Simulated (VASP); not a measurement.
A 71-atom supercell of ZnO (wurtzite) holds Ga on the Zn site with a neighbouring O vacancy in charge state +1. It is relaxed twice, with the total moment held at 0 and at 2 μB. Computed with PBE GGA, VASP's PBE PAW potentials (set 64) (plane waves; VASP). Run with PREC = Normal, LREAL = Auto, ISYM = 0, NELECT = 632.0, EDIFF = 1E-5, 400 eV cut-off, 1×1×1 Γ-centred mesh, Gaussian smearing of 0.050 eV, potentials Zn O Ga.

The cell is charged, with a uniform compensating background. The supercell is sampled at Γ alone, which is coarse: total energies, pressure and levels can be off, energies of defects by several tenths of an eV.

Task: Which spin state lies lower, and by how much?

Result: The state with 0 μB lies lower, by 1.30 eV.

The cell is a supercell with a defect, built from ZnO (wurtzite).
